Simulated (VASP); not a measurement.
# H18SO8 in VASP: notebook

The runs below take H18SO8 through single point, with PBE+D3(BJ).

Program: VASP 6.6.1. These are calculated values, not measurements. Logs are shortened: lines on timing, memory, paths and dates and some standing lists are left out, and cuts for length are marked.

## (1) The structure

The cell holds a amorphous, 27 atoms: a = 6.910 Å, b = 6.910 Å, c = 6.910 Å, α = 90.00°, β = 90.00°, γ = 90.00°.

The cell was built by a generator and needn't be a form met in nature.

## (2) Single point, PBE+D3(BJ)

INCAR reads:

```
SYSTEM = H18SO8
PREC = Accurate
ENCUT = 520
EDIFF = 1E-6
ISMEAR = -1
SIGMA = 0.02
LREAL = Auto
LASPH = .TRUE.
NELM = 80
ALGO = Normal
ISIF = 2
LWAVE = .FALSE.
LCHARG = .FALSE.
GGA = PE
IVDW = 12
NBANDS = 55
```

KPOINTS reads:

```
Automatic mesh
0
G
  1 1 1
  0 0 0
```

POSCAR reads:

```
H18SO8
1.0
    6.9104230000      0.0000000000      0.0000000000
    0.0000000000      6.9104230000      0.0000000000
    0.0000000000      0.0000000000      6.9104230000
O H S
8 18 1
Direct
    0.4729578216      0.6064203092      0.6268626560
   -0.0139317790      0.5168520780      0.2554284251
    0.7285258542      0.7829995271      0.3709455889
    0.9168262868      0.2753770090      0.7138617326
    0.6618709442      1.0765280186      0.9347927800
   -0.0465700380      0.1100730973      0.3575513170
    0.4002581235      0.3755685219      0.9513372450
    0.3759286208      0.6645700268      0.1972267526
    0.5853676102      0.6663836601      0.5605708904
    0.3768288361      0.6080025351      0.5237890505
    0.1238099004      0.5488805539      0.2391702531
   -0.0243250549      0.3756738588      0.2612726212
    0.6166301419      0.7645451507      0.2839092452
    0.8226476688      0.6811683136      0.3297706013
    0.9007445261      0.4138995848      0.6978112086
    0.9296493280      0.2219920035      0.5807650332
    0.6084376753      0.9771802082      0.8506408739
    0.7552861527      1.1484106473      0.8511255452
   -0.1415894797      0.0007557984      0.3522883821
    0.0793523682      0.0481116242      0.3473008603
    0.4929583023      0.2662936466      0.9560327356
    0.4297662286      0.4441966897      0.8295595624
    0.3148907711      0.7550336868      0.1040931539
    0.4036620242      0.5484800024      0.1118484693
   -0.0415212751      0.8948194808      0.9712778616
    0.1448123853      1.0567269565      0.8383812529
    0.1196737564      0.8620861108      0.8622299021
```

Potentials or basis: VASP PAW PBE potentials, release 64 (O, H, S).

The run is started by

```bash
$ cat potpaw_PBE.64/O/POTCAR potpaw_PBE.64/H/POTCAR potpaw_PBE.64/S/POTCAR > POTCAR
$ mpirun -np 1 vasp_gam > vasp.out
```

OUTCAR:

```text
SYSTEM = H18SO8
   PREC = Accurate
   ENCUT = 520
   EDIFF = 1E-6
   ISMEAR = -1
   LREAL = Auto
   LASPH = .TRUE.
   NELM = 80
   ISIF = 2
   GGA = PE
   IVDW = 12
 IVDW          = 12

 ion  position               nearest neighbor table
   1  0.473  0.606  0.627-  10 0.97   9 0.99
   2  0.986  0.517  0.255-  12 0.98  11 0.98
   3  0.729  0.783  0.371-  13 0.99  14 1.00
   4  0.917  0.275  0.714-  15 0.97  16 0.99
   5  0.662  0.077  0.935-  17 0.97  18 1.00
   6  0.953  0.110  0.358-  20 0.97  19 1.00
   7  0.400  0.376  0.951-  22 0.99  21 0.99
   8  0.376  0.665  0.197-  23 0.99  24 1.01
   9  0.585  0.666  0.561-   1 0.99
  10  0.377  0.608  0.524-   1 0.97
  11  0.124  0.549  0.239-   2 0.98
  12  0.976  0.376  0.261-   2 0.98
  13  0.617  0.765  0.284-   3 0.99
  14  0.823  0.681  0.330-   3 1.00
[... 10 lines left out ...]
  25  0.958  0.895  0.971-  27 1.36
  26  0.145  0.057  0.838-  27 1.37
  27  0.120  0.862  0.862-  25 1.36  26 1.37

  LATTYP: Found a simple cubic cell.
 ALAT       =     6.9104230000

  Lattice vectors:

 A1 = (   6.9104230000,   0.0000000000,   0.0000000000)
 A2 = (   0.0000000000,   6.9104230000,   0.0000000000)
 A3 = (   0.0000000000,   0.0000000000,   6.9104230000)

Analysis of symmetry for initial positions (statically):
=====================================================================
 Subroutine PRICEL returns:
 Original cell was already a primitive cell.

 Routine SETGRP: Setting up the symmetry group for a
 simple cubic supercell.

 Subroutine GETGRP returns: Found  1 space group operations
 (whereof  1 operations were pure point group operations)
 out of a pool of 48 trial point group operations.

The static configuration has the point symmetry C_1 .

Analysis of symmetry for dynamics (positions and initial velocities):
=====================================================================
 Subroutine PRICEL returns:
 Original cell was already a primitive cell.

 Routine SETGRP: Setting up the symmetry group for a
 simple cubic supercell.

 Subroutine GETGRP returns: Found  1 space group operations
 (whereof  1 operations were pure point group operations)
 out of a pool of 48 trial point group operations.

The dynamic configuration has the point symmetry C_1 .

 Subroutine INISYM returns: Found  1 space group operations
 (whereof  1 operations are pure point group operations),
 and found     1 'primitive' translations

----------------------------------------------------------------------------------------

                                     Primitive cell

  volume of cell :     330.0000

  direct lattice vectors                    reciprocal lattice vectors
     6.910423000  0.000000000  0.000000000     0.144708942  0.000000000  0.000000000
     0.000000000  6.910423000  0.000000000     0.000000000  0.144708942  0.000000000
     0.000000000  0.000000000  6.910423000     0.000000000  0.000000000  0.144708942

  length of vectors
     6.910423000  6.910423000  6.910423000     0.144708942  0.144708942  0.144708942

  position of ions in fractional coordinates (direct lattice)
     0.472957822  0.606420309  0.626862656
     0.986068221  0.516852078  0.255428425
     0.728525854  0.782999527  0.370945589
     0.916826287  0.275377009  0.713861733
     0.661870944  0.076528019  0.934792780
     0.953429962  0.110073097  0.357551317
[... 19 lines left out ...]
     0.144812385  0.056726957  0.838381253
     0.119673756  0.862086111  0.862229902

  ion indices of the primitive-cell ions
   primitive index   ion index
                 1           1
                 2           2
                 3           3
                 4           4
                 5           5
                 6           6
[... 19 lines left out ...]
                26          26
                27          27

----------------------------------------------------------------------------------------

 KPOINTS: Automatic mesh

Automatic generation of k-mesh.
 Grid dimensions read from file:
 generate k-points for:    1    1    1

 Generating k-lattice:

  Cartesian coordinates                     Fractional coordinates (reciprocal lattice)
     0.144708942  0.000000000  0.000000000     1.000000000  0.000000000  0.000000000
     0.000000000  0.144708942  0.000000000     0.000000000  1.000000000  0.000000000
     0.000000000  0.000000000  0.144708942     0.000000000  0.000000000  1.000000000

  Length of vectors
     0.144708942  0.144708942  0.144708942

  Shift w.r.t. Gamma in fractional coordinates (k-lattice)
     0.000000000  0.000000000  0.000000000

 Subroutine IBZKPT returns following result:
 ===========================================

 Found      1 irreducible k-points:

 Following reciprocal coordinates:
            Coordinates               Weight
  0.000000  0.000000  0.000000      1.000000
   k-points           NKPTS =      1   k-points in BZ     NKDIM =      1   number of bands    NBANDS=     55
   number of dos      NEDOS =    301   number of ions     NIONS =     27
   total plane-waves  NPLWV = 157464
   dimension x,y,z NGX =    54 NGY =   54 NGZ =   54
   dimension x,y,z NGXF=   108 NGYF=  108 NGZF=  108
   ions per type =               8  18   1
   NGX,Y,Z   is equivalent  to a cutoff of  12.99, 12.99, 12.99 a.u.
   NGXF,Y,Z  is equivalent  to a cutoff of  25.98, 25.98, 25.98 a.u.
 SYSTEM =  H18SO8
   PREC   = accura    normal or accurate (medium, high low for compatibility)
   ISTART =      0    job   : 0-new  1-cont  2-samecut
   ICHARG =      2    charge: 1-file 2-atom 10-const
   ISPIN  =      1    spin polarized calculation?
   LNONCOLLINEAR =      F non collinear calculations
   LSORBIT =      F    spin-orbit coupling
   LASPH  =      T    aspherical Exc in radial PAW
   ENCUT  =  520.0 eV  38.22 Ry    6.18 a.u.  12.85 12.85 12.85*2*pi/ulx,y,z
   NELM   =     80;   NELMIN=  2; NELMDL= -5     # of ELM steps
   EDIFF  = 0.1E-05   stopping-criterion for ELM
   LREAL  =      T    real-space projection
   EDIFFG = 0.1E-04   stopping-criterion for IOM
   NSW    =      0    number of steps for IOM
   IBRION =     -1    ionic relax: 0-MD 1-quasi-New 2-CG
   NFREE  =      0    steps in history (QN), initial steepest desc. (CG)
   ISIF   =      2    stress and relaxation
   ISYM   =      2    0-nonsym 1-usesym 2-fastsym
   POTIM  = 0.5000    time-step for ionic-motion
   TEBEG  =    0.0;   TEEND  =   0.0 temperature during run
   PSTRESS=    0.0 pullay stress
   NELECT =      72.0000    total number of electrons
   NUPDOWN=      -1.0000    fix difference up-down
   EMIN   =  10.00;   EMAX   =-10.00  energy-range for DOS
   EFERMI =   0.00;   METHOD = LEGACY
   ISMEAR =    -1;   SIGMA  =   0.02  broadening in eV -4-tet -1-fermi 0-gaus
   EFERMI_NEDOS =   21; number of points for ismear=-14 and -15
   IALGO  =     38    algorithm
   IMIX   =      4    mixing-type and parameters
     AMIX     =   0.40;   BMIX     =  1.00
     AMIX_MAG =   1.60;   BMIX_MAG =  1.00
  volume/ion in A,a.u.               =      12.22        82.48
  Fermi-wavevector in a.u.,A,eV,Ry     =   0.985555  1.862430 13.215603  0.971319
  Thomas-Fermi vector in A             =   2.116871
   LORBIT       =      0    0 simple, 1 ext, 2 COOP (PROOUT), +10 PAW based schemes
   GGA     = PE    functional components
   LHFCALC =     F    Hartree Fock is set to
   AEXX    =    0.0000 exact exchange contribution
   IVDW    =    12    specifies the selected vdW correction
   LEPSILON=     F    determine dielectric tensor
   LRPA    =     F    only Hartree local field effects (RPA)
 non-spin polarized calculation
  energy-cutoff  :      520.00
  volume of cell :      330.00
 maximum number of plane-waves:      4463
 NGX is ok and might be reduce to    50
   NGX = 25   NGY = 25   NGZ = 25

 number of electron      71.9999990 magnetization

 Free energy of the ion-electron system (eV)
  ---------------------------------------------------
  ext. energy  EPLUGINS =         0.00000000
  ---------------------------------------------------
  free energy    TOTEN  =      -128.58522894 eV

  energy without entropy =     -128.58522894  energy(sigma->0) =     -128.58522894

 E-fermi :  -2.8645     XC(G=0):  -6.2597

 val. band max:       -3.4181028628   @ k =   0.0000   0.0000   0.0000
 cond. band min:       0.8034112097   @ k =   0.0000   0.0000   0.0000
 fundamental gap:      4.2215140725
 Fermi energy:        -2.8645080125

 k-point     1 :       0.0000    0.0000    0.0000
  band No.  band energies     occupation
      1     -22.8253      2.00000
      2     -22.4646      2.00000
      3     -22.3884      2.00000
      4     -22.1120      2.00000
      5     -22.0637      2.00000
      6     -21.9941      2.00000
[... 40 lines left out ...]
     47       5.9534      0.00000
     48       6.0353      0.00000
 [bands above 48 left out]

------------------------ aborting loop because EDIFF is reached ----------------------------------------

 Edisp (eV)   -0.88719

 E8    (eV) :    -0.1950

  FORCE on cell =-STRESS in cart. coord.  units (eV):
  Direction    XX          YY          ZZ          XY          YZ          ZX
  --------------------------------------------------------------------------------------
  -------------------------------------------------------------------------------------
  Total      -0.46867    -1.52351    -0.70441    -1.03728     0.02617     0.22251
  in kB      -2.27542    -7.39679    -3.41998    -5.03606     0.12705     1.08031
  external pressure =       -4.36 kB  Pullay stress =        0.00 kB

 VOLUME and BASIS-vectors are now :
 -----------------------------------------------------------------------------
  energy-cutoff  :      520.00
  volume of cell :      330.00
      direct lattice vectors                 reciprocal lattice vectors
     6.910423000  0.000000000  0.000000000     0.144708942  0.000000000  0.000000000
     0.000000000  6.910423000  0.000000000     0.000000000  0.144708942  0.000000000
     0.000000000  0.000000000  6.910423000     0.000000000  0.000000000  0.144708942

 POSITION                                       TOTAL-FORCE (eV/Angst)
 -----------------------------------------------------------------------------------
      3.26834      4.19062      4.33189         0.097123      0.128569     -0.005876
      6.81415      3.57167      1.76512         0.027073      0.027484      0.021529
      5.03442      5.41086      2.56339         0.075801      0.063996      0.021831
      6.33566      1.90297      4.93309        -0.009665     -0.030071     -0.022695
      4.57381      0.52884      6.45981        -0.023894      0.031522      0.009277
      6.58860      0.76065      2.47083         0.019213      0.019504      0.024019
[... 19 lines left out ...]
      1.00071      0.39201      5.79357        -0.006665     -0.224252      0.018601
      0.82700      5.95738      5.95837        -0.163208      0.246171      0.172174
 -----------------------------------------------------------------------------------
    total drift:                               -0.002437      0.001804      0.004030

  FREE ENERGIE OF THE ION-ELECTRON SYSTEM (eV)
  ---------------------------------------------------
  free  energy   TOTEN  =      -129.4724158933 eV

  energy  without entropy=     -129.4724158933  energy(sigma->0) =     -129.47241589
```

Wall time 39 s (1 thread of Intel Xeon Platinum 8488C (Sapphire Rapids), shared host); peak memory 0.37 GiB.

What came out:

```
Free energy                : -129.4724 eV
Pressure                   : -0.4 GPa
Largest force              : 0.342 eV/Å
Band gap on the k mesh     : 4.22 eV, direct
Dispersion energy per atom : -0.033 eV
```

Forces on the atoms (eV/Å):
```
O    0.097  0.129 -0.006
O    0.027  0.027  0.022
O    0.076  0.064  0.022
O   -0.010 -0.030 -0.023
O   -0.024  0.032  0.009
O    0.019  0.020  0.024
O   -0.017  0.065  0.030
O   -0.096  0.125 -0.053
H    0.009 -0.049  0.061
H   -0.091 -0.055 -0.018
H    0.019  0.038 -0.004
H   -0.070 -0.071  0.005
H   -0.153  0.011 -0.055
H    0.106 -0.068 -0.001
H   -0.016  0.095  0.041
H    0.005 -0.064 -0.023
H   -0.074 -0.074 -0.016
H    0.074  0.070 -0.022
H   -0.039 -0.059 -0.028
H    0.014  0.001 -0.008
H    0.069 -0.125  0.041
H   -0.003  0.087 -0.082
H    0.037 -0.013  0.104
H    0.018 -0.116 -0.045
H    0.193 -0.060 -0.165
H   -0.007 -0.224  0.019
S   -0.163  0.246  0.172
```

A hybrid or GW would open this gap; PBE tends to underestimate it.

## (3) Single point, PBE+D3(BJ)

INCAR reads:

```
PREC = Accurate
ENCUT = 520
EDIFF = 1E-6
ISMEAR = -1
SIGMA = 0.02
LREAL = Auto
LASPH = True
NELM = 80
ALGO = Normal
ISIF = 2
LWAVE = False
LCHARG = False
GGA = PE
IVDW = 12
NBANDS = 55
```

KPOINTS reads:

```
regular mesh
0
Gamma
  1 1 1
```

POSCAR reads:

```
H18SO8
1.0
    6.9104230000      0.0000000000      0.0000000000
    0.0000000000      6.9104230000      0.0000000000
    0.0000000000      0.0000000000      6.9104230000
O H S
8 18 1
Direct
    0.6172994041      0.6567325908      0.6734030609
   -0.0080602881      0.3691814524      0.1723338788
    0.8105003124      0.6852402523      0.3432640809
    0.8076495462      0.2320986718      0.7643381599
    0.6183702503      0.9789415207      0.9145315706
   -0.1087053571      0.0908193319      0.4260086539
    0.3466213284      0.2389868174      0.9386256095
    0.4745150912      0.5422099342      0.1633329827
    0.6958763595      0.6278197442      0.5543799562
    0.4826911464      0.6636641491      0.6272553793
    0.1041904381      0.3240756753      0.1028591159
   -0.0433113863      0.2597670215      0.2530380557
    0.6877147752      0.6608278538      0.2742234448
    0.9071514146      0.5887338590      0.2873051331
    0.8037424048      0.3708166635      0.7611400923
    0.8253908625      0.1772539829      0.6343895301
    0.6381809044      0.8827390161      0.8046685420
    0.6892197482      1.0957939912      0.8784556314
   -0.1832159913     -0.0337461252      0.3968353312
   -0.0037334907      0.0172058932      0.5006350552
    0.4437644410      0.1255928906      0.9323018287
    0.3973996961      0.3305875776      0.8407734230
    0.3731754192      0.6149117066      0.1010213123
    0.4628660214      0.4212187879      0.0905733267
   -0.0671160072      0.8177068177      0.8500347953
    0.1159697460      1.0312538031      0.8531749793
    0.1071135588      0.8498900863      0.7685491901
```

Potentials or basis: VASP PAW PBE potentials, release 64 (O, H, S).

The run is started by

```bash
$ cat potpaw_PBE.64/O/POTCAR potpaw_PBE.64/H/POTCAR potpaw_PBE.64/S/POTCAR > POTCAR
$ mpirun -np 1 vasp_gam > vasp.out
```

It took 30 s on 1 thread of Intel Xeon Platinum 8488C (Sapphire Rapids), shared host; peak memory 0.39 GiB.

It converged, with:

- Free energy: -128.4975 eV
- Pressure: 0.1 GPa
- Largest force: 2.782 eV/Å
- Band gap on the k mesh: 4.35 eV, direct
- Dispersion energy per atom: -0.034 eV

Forces on the atoms (eV/Å):
```
O   -0.494 -0.289 -0.202
O   -0.183  0.806 -0.107
O    0.568 -0.502 -0.084
O    0.438  0.441  0.629
O   -0.901 -1.945  0.108
O    0.204 -2.704  0.623
O    0.539  0.387 -0.456
O    0.157  0.222  0.247
H   -0.060  0.497  0.057
H    0.537 -0.095  0.161
H    0.611 -0.004 -0.434
H   -0.317 -0.507  0.477
H    0.134 -0.279 -0.475
H   -0.835  0.517  0.165
H   -0.093  0.591 -0.140
H   -0.003  0.326 -0.735
H   -0.501  0.613  0.987
H    0.909  0.519 -0.391
H    0.422  1.103 -0.376
H   -0.423  0.892 -0.478
H   -0.413  0.041 -0.025
H   -0.375 -0.575  0.247
H   -0.294  0.728 -0.010
H    0.133 -0.619  0.215
H   -0.041 -0.108 -0.027
H    0.169 -0.572 -0.306
S    0.113  0.516  0.331
```

Stress tensor (GPa, compression positive):
```
 0.05  1.17 -0.51
 1.17 -0.36 -0.78
-0.51 -0.78  0.63
```

Levels at points of the mesh, in eV from the valence-band top:
```
           k point  band 32  band 33  band 34  band 35  band 36  band 37  band 38  band 39  band 40  band 41
(0.00, 0.00, 0.00)    -0.71    -0.60    -0.30    -0.12     0.00     4.35     5.81     6.74     7.55     7.66
```

(Part 1 of 2 ends here.)
